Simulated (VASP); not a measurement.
# SnH4N2F2 (P1) in VASP: single point with r2SCAN

Aim: the single point of SnH4N2F2 with r2SCAN.

Everything below comes from runs of VASP 6.6.1. Logs are shortened: lines on timing, memory, paths and dates and some standing lists are left out, and cuts for length are marked.

## (1) The cell of the first run

The typed cell holds 9 atoms: a = 3.180 Å, b = 5.459 Å, c = 5.145 Å, α = 78.06°, β = 87.42°, γ = 107.49°.

## (2) Single point, r2SCAN

Contents of POSCAR:

```
SnH4N2F2
1.0
   -0.0147050000      3.1788630000     -0.0796750000
    5.2135130000     -1.6136320000      0.1161040000
    1.2600960000      0.1128290000     -4.9869030000
Sn F N H
1 2 2 4
Direct
    0.9993930000      0.0042240000      0.0054890000
    0.8899400000      0.7630550000      0.7512760000
    0.0826630000      0.2274770000      0.2700920000
    0.6351220000      0.2067840000      0.7724650000
    0.3867210000      0.7905690000      0.2348280000
    0.6281790000      0.2167010000      0.5673820000
    0.3881450000      0.7783110000      0.4440650000
    0.7178750000      0.4039640000      0.7779820000
    0.3164950000      0.6067380000      0.2224650000
```

Contents of INCAR.step1:

```
PREC = Accurate ; ENCUT = 660
ISMEAR = -5 ; SIGMA = 0.1
LREAL = False ; LASPH = True
NELM = 120 ; NBANDS = 31
GGA = PE ; ALGO = Normal
EDIFF = 1E-5 ; LWAVE = True
LCHARG = False ; GGA_COMPAT = False
```

Contents of INCAR.step2:

```
PREC = Accurate ; ENCUT = 660
EDIFF = 1E-6 ; ISMEAR = -5
SIGMA = 0.1 ; LREAL = False
LASPH = True ; NELM = 120
ALGO = Normal ; ISIF = 2
LWAVE = False ; LCHARG = False
METAGGA = R2SCAN ; LMIXTAU = True
NBANDS = 31 ; ISTART = 1
GGA_COMPAT = False
```

Contents of KPOINTS:

```
regular mesh
0
Gamma
  6 4 4
```

Potentials or basis: VASP PAW PBE potentials, release 64 (Sn_d, F, N, H).

Launch:

```console
cat potpaw_PBE.64/Sn_d/POTCAR potpaw_PBE.64/F/POTCAR potpaw_PBE.64/N/POTCAR potpaw_PBE.64/H/POTCAR > POTCAR
cp INCAR.step1 INCAR
mpirun -np 1 vasp_std > vasp.out
cp INCAR.step2 INCAR
mpirun -np 1 vasp_std > vasp.out
```

OUTCAR:

```text
PREC = Accurate
   ENCUT = 660
   EDIFF = 1E-6
   ISMEAR = -5
   LREAL = False
   LASPH = True
   NELM = 120
   ISIF = 2
   METAGGA = R2SCAN
   ISTART = 1

 ion  position               nearest neighbor table
   1  0.999  0.004  0.005-   3 1.98   2 2.01   4 2.09   5 2.10   4 2.15   5 2.17
   2  0.890  0.763  0.751-   1 2.01
   3  0.083  0.227  0.270-   1 1.98
   4  0.635  0.207  0.772-   8 1.04   6 1.05   1 2.09   1 2.15
   5  0.387  0.791  0.235-   9 0.98   7 1.06   1 2.10   1 2.17
   6  0.628  0.217  0.567-   4 1.05
   7  0.388  0.778  0.444-   5 1.06
   8  0.718  0.404  0.778-   4 1.04
   9  0.316  0.607  0.222-   5 0.98

  LATTYP: Found a triclinic cell.
 ALAT       =     6.1689908085
 B/A-ratio  =     1.3235667713
 C/A-ratio  =     2.6325269173
 COS(alpha) =     0.0034105952
 COS(beta)  =     0.6632730122
 COS(gamma) =     0.7437607583

  Lattice vectors:

 A1 = (  -1.2453910000,  -3.2916920000,   5.0665780000)
 A2 = (   3.9681220000,  -4.9053240000,   5.1826820000)
 A3 = ( -12.9325130000,  -0.1772570000,   9.8212730000)

Analysis of symmetry for initial positions (statically):
=====================================================================
 Subroutine PRICEL returns:
 Original cell was already a primitive cell.

 Routine SETGRP: Setting up the symmetry group for a
 triclinic supercell.

 Subroutine GETGRP returns: Found  1 space group operations
 (whereof  1 operations were pure point group operations)
 out of a pool of  2 trial point group operations.

The static configuration has the point symmetry C_1 .

Analysis of symmetry for dynamics (positions and initial velocities):
=====================================================================
 Subroutine PRICEL returns:
 Original cell was already a primitive cell.

 Routine SETGRP: Setting up the symmetry group for a
 triclinic supercell.

 Subroutine GETGRP returns: Found  1 space group operations
 (whereof  1 operations were pure point group operations)
 out of a pool of  2 trial point group operations.

The dynamic configuration has the point symmetry C_1 .

 Subroutine INISYM returns: Found  1 space group operations
 (whereof  1 operations are pure point group operations),
 and found     1 'primitive' translations

----------------------------------------------------------------------------------------

                                     Primitive cell

  volume of cell :      82.7862

  direct lattice vectors                    reciprocal lattice vectors
    -0.014705000  3.178863000 -0.079675000     0.097044243  0.315820493  0.031666702
     5.213513000 -1.613632000  0.116104000     0.191380778  0.002098544  0.048405780
     1.260096000  0.112829000 -4.986903000     0.002905225 -0.004996959 -0.199904217

  length of vectors
     3.179895331  5.458755002  5.144878409     0.331908043  0.197418656  0.199987764

  position of ions in fractional coordinates (direct lattice)
     0.999393000  0.004224000  0.005489000
     0.889940000  0.763055000  0.751276000
     0.082663000  0.227477000  0.270092000
     0.635122000  0.206784000  0.772465000
     0.386721000  0.790569000  0.234828000
     0.628179000  0.216701000  0.567382000
     0.388145000  0.778311000  0.444065000
     0.717875000  0.403964000  0.777982000
     0.316495000  0.606738000  0.222465000

  ion indices of the primitive-cell ions
   primitive index   ion index
                 1           1
                 2           2
                 3           3
                 4           4
                 5           5
                 6           6
                 7           7
                 8           8
                 9           9

----------------------------------------------------------------------------------------

 KPOINTS: regular mesh

Automatic generation of k-mesh.
 Grid dimensions read from file:
 generate k-points for:    6    4    4

 Generating k-lattice:

  Cartesian coordinates                     Fractional coordinates (reciprocal lattice)
     0.016174041  0.052636749  0.005277784     0.166666667 -0.000000000  0.000000000
     0.047845194  0.000524636  0.012101445    -0.000000000  0.250000000  0.000000000
     0.000726306 -0.001249240 -0.049976054    -0.000000000  0.000000000  0.250000000

  Length of vectors
     0.055318007  0.049354664  0.049996941

  Shift w.r.t. Gamma in fractional coordinates (k-lattice)
     0.000000000  0.000000000  0.000000000

 TETIRR: Found    288 inequivalent tetrahedra from      576

 Subroutine IBZKPT returns following result:
 ===========================================

 Found     52 irreducible k-points:

 Following reciprocal coordinates:
            Coordinates               Weight
  0.000000  0.000000  0.000000      1.000000
  0.166667 -0.000000 -0.000000      2.000000
  0.333333 -0.000000 -0.000000      2.000000
  0.500000 -0.000000 -0.000000      1.000000
  0.000000  0.250000 -0.000000      2.000000
  0.166667  0.250000 -0.000000      2.000000
[... 16 lines left out ...]
  0.333333  0.250000  0.250000      2.000000
  0.500000  0.250000  0.250000      2.000000
 [... further k-points ...]
   k-points           NKPTS =     52   k-points in BZ     NKDIM =     52   number of bands    NBANDS=     31
   number of dos      NEDOS =    301   number of ions     NIONS =      9
   total plane-waves  NPLWV =  64512
   dimension x,y,z NGX =    28 NGY =   48 NGZ =   48
   dimension x,y,z NGXF=    56 NGYF=   96 NGZF=   96
   ions per type =               1   2   2   4
   NGX,Y,Z   is equivalent  to a cutoff of  14.64, 14.62, 15.51 a.u.
   NGXF,Y,Z  is equivalent  to a cutoff of  29.28, 29.24, 31.02 a.u.
 SYSTEM =  unknown system
   PREC   = accura    normal or accurate (medium, high low for compatibility)
   ISTART =      1    job   : 0-new  1-cont  2-samecut
   ICHARG =      0    charge: 1-file 2-atom 10-const
   ISPIN  =      1    spin polarized calculation?
   LNONCOLLINEAR =      F non collinear calculations
   LSORBIT =      F    spin-orbit coupling
   LASPH  =      T    aspherical Exc in radial PAW
   ENCUT  =  660.0 eV  48.51 Ry    6.96 a.u.   6.66 11.43 10.78*2*pi/ulx,y,z
   NELM   =    120;   NELMIN=  2; NELMDL=  0     # of ELM steps
   EDIFF  = 0.1E-05   stopping-criterion for ELM
   LREAL  =      F    real-space projection
   EDIFFG = 0.1E-04   stopping-criterion for IOM
   NSW    =      0    number of steps for IOM
   IBRION =     -1    ionic relax: 0-MD 1-quasi-New 2-CG
   NFREE  =      0    steps in history (QN), initial steepest desc. (CG)
   ISIF   =      2    stress and relaxation
   ISYM   =      2    0-nonsym 1-usesym 2-fastsym
   POTIM  = 0.5000    time-step for ionic-motion
   TEBEG  =    0.0;   TEEND  =   0.0 temperature during run
   PSTRESS=    0.0 pullay stress
   NELECT =      42.0000    total number of electrons
   NUPDOWN=      -1.0000    fix difference up-down
   EMIN   =  10.00;   EMAX   =-10.00  energy-range for DOS
   EFERMI =   0.00;   METHOD = LEGACY
   ISMEAR =    -5;   SIGMA  =   0.10  broadening in eV -4-tet -1-fermi 0-gaus
   EFERMI_NEDOS =   21; number of points for ismear=-14 and -15
   IALGO  =     38    algorithm
   IMIX   =      4    mixing-type and parameters
     AMIX     =   0.40;   BMIX     =  1.00
     AMIX_MAG =   1.60;   BMIX_MAG =  1.00
  volume/ion in A,a.u.               =       9.20        62.07
  Fermi-wavevector in a.u.,A,eV,Ry     =   1.305685  2.467388 23.195410  1.704815
  Thomas-Fermi vector in A             =   2.436538
   LORBIT       =      0    0 simple, 1 ext, 2 COOP (PROOUT), +10 PAW based schemes
   METAGGA = R2SCAN    functional components
   LHFCALC =     F    Hartree Fock is set to
   AEXX    =    0.0000 exact exchange contribution
   IVDW    =     0    specifies the selected vdW correction
   LEPSILON=     F    determine dielectric tensor
   LRPA    =     F    only Hartree local field effects (RPA)
 non-spin polarized calculation
 Fermi weights with tetrahedron method with Bloechl corrections
  energy-cutoff  :      660.00
  volume of cell :       82.79
 maximum number of plane-waves:      3204
 NGX is ok and might be reduce to    28
   NGX = 13   NGY = 23   NGZ = 21

 number of electron      42.0000000 magnetization

 Free energy of the ion-electron system (eV)
  ---------------------------------------------------
  ext. energy  EPLUGINS =         0.00000000
  ---------------------------------------------------
  free energy    TOTEN  =       -72.35216936 eV

  energy without entropy =      -72.35216936  energy(sigma->0) =      -72.35216936

 E-fermi :   1.4336     XC(G=0):  -9.9993

 val. band max:        1.3822933706   @ k =   0.0000   0.5000  -0.0000
 cond. band min:       5.2833745801   @ k =   0.0000   0.0000   0.0000
 fundamental gap:      3.9010812095
 Fermi energy:         1.4336363159

 k-point     1 :       0.0000    0.0000    0.0000
  band No.  band energies     occupation
      1     -22.3776      2.00000
      2     -21.6986      2.00000
      3     -19.3495      2.00000
      4     -19.2190      2.00000
      5     -19.0944      2.00000
      6     -19.0801      2.00000
[... 23 lines left out ...]
     30      14.6103      0.00000
     31      14.8444      0.00000

 k-point     2 :       0.1667   -0.0000   -0.0000
  band No.  band energies     occupation
      1     -22.3571      2.00000
      2     -21.6820      2.00000
      3     -19.3506      2.00000
      4     -19.2417      2.00000
      5     -19.1101      2.00000
      6     -19.0813      2.00000
[... 23 lines left out ...]
     30      14.5899      0.00000
     31      14.8945      0.00000

 k-point     3 :       0.3333   -0.0000   -0.0000
  band No.  band energies     occupation
      1     -22.3160      2.00000
      2     -21.6483      2.00000
      3     -19.5876      2.00000
      4     -19.1617      2.00000
      5     -19.1111      2.00000
      6     -19.0260      2.00000
[... 703 lines left out ...]
     30      14.0386      0.00000
     31      14.3886      0.00000

 k-point    24 :       0.5000    0.2500    0.2500
  band No.  band energies     occupation
      1     -22.2762      2.00000
      2     -21.6571      2.00000
      3     -19.6956      2.00000
      4     -19.1873      2.00000
      5     -19.0922      2.00000
      6     -18.9806      2.00000
[... 23 lines left out ...]
     30      14.2381      0.00000
     31      14.4568      0.00000

 [... further k-points ...]

------------------------ aborting loop because EDIFF is reached ----------------------------------------

  FORCE on cell =-STRESS in cart. coord.  units (eV):
  Direction    XX          YY          ZZ          XY          YZ          ZX
  --------------------------------------------------------------------------------------
  -------------------------------------------------------------------------------------
  Total        5.2750745      3.6346802     -2.9378708      0.0111453      0.5408133     -0.5934795
  in kB      102.0895079     70.3426496    -56.8571651      0.2156975     10.4664610    -11.4857196
  external PRESSURE =      38.5249975 kB  Pullay stress =       0.0000000 kB

 VOLUME and BASIS-vectors are now :
 -----------------------------------------------------------------------------
  energy-cutoff  :      660.00
  volume of cell :       82.79
      direct lattice vectors                 reciprocal lattice vectors
    -0.014705000  3.178863000 -0.079675000     0.097044243  0.315820493  0.031666702
     5.213513000 -1.613632000  0.116104000     0.191380778  0.002098544  0.048405780
     1.260096000  0.112829000 -4.986903000     0.002905225 -0.004996959 -0.199904217

 POSITION                                       TOTAL-FORCE (eV/Angst)
 -----------------------------------------------------------------------------------
      0.01424      3.17074     -0.10651        -0.497651      0.856611      0.049041
      4.91179      1.68247     -3.72885        -0.520158      0.016732     -0.065678
      1.52508     -0.07382     -1.32710         0.774471      0.147132      0.022994
      2.04211      1.77245     -3.87880         1.240851     -1.036960      1.008281
      4.41186     -0.01986     -1.11009         1.672303     -0.062588     -1.652509
      1.83549      1.71124     -2.85437        -0.316322      0.304099     -1.057552
      4.61159      0.02806     -2.15507         0.136037     -0.255391      1.639662
      3.07585      1.71796     -3.89002        -0.154067      0.146927     -0.220411
      3.43891      0.05214     -1.06418        -2.335463     -0.116563      0.276172
 -----------------------------------------------------------------------------------
    total drift:                               -0.000762      0.000469      0.001906

  FREE ENERGIE OF THE ION-ELECTRON SYSTEM (eV)
  ---------------------------------------------------
  free  energy   TOTEN  =       -72.3521693615 eV

  energy  without entropy=      -72.3521693615  energy(sigma->0) =      -72.35216936
```

It took 10 min on 1 thread of Intel Xeon Platinum 8259CL at 2.50GHz (Skylake/Cascade Lake), shared host; peak memory 0.38 GiB.

What came out:

```yaml
Free_energy: -72.3522 eV
Pressure: 3.9 GPa
Largest_force: 2.355 eV/Å
Band_gap_on_the_k_mesh: 3.90 eV (least direct gap 3.95 eV)
```

Forces on the atoms (eV/Å):
```
Sn  -0.498  0.857  0.049
F   -0.520  0.017 -0.066
F    0.774  0.147  0.023
N    1.241 -1.037  1.008
N    1.672 -0.063 -1.653
H   -0.316  0.304 -1.058
H    0.136 -0.255  1.640
H   -0.154  0.147 -0.220
H   -2.335 -0.117  0.276
```

Caveat: the cell stands under pressure; the PAW data sets were made with another functional, which shifts forces and pressure a little; spin-orbit coupling is left out, which moves the levels of the heavy elements.
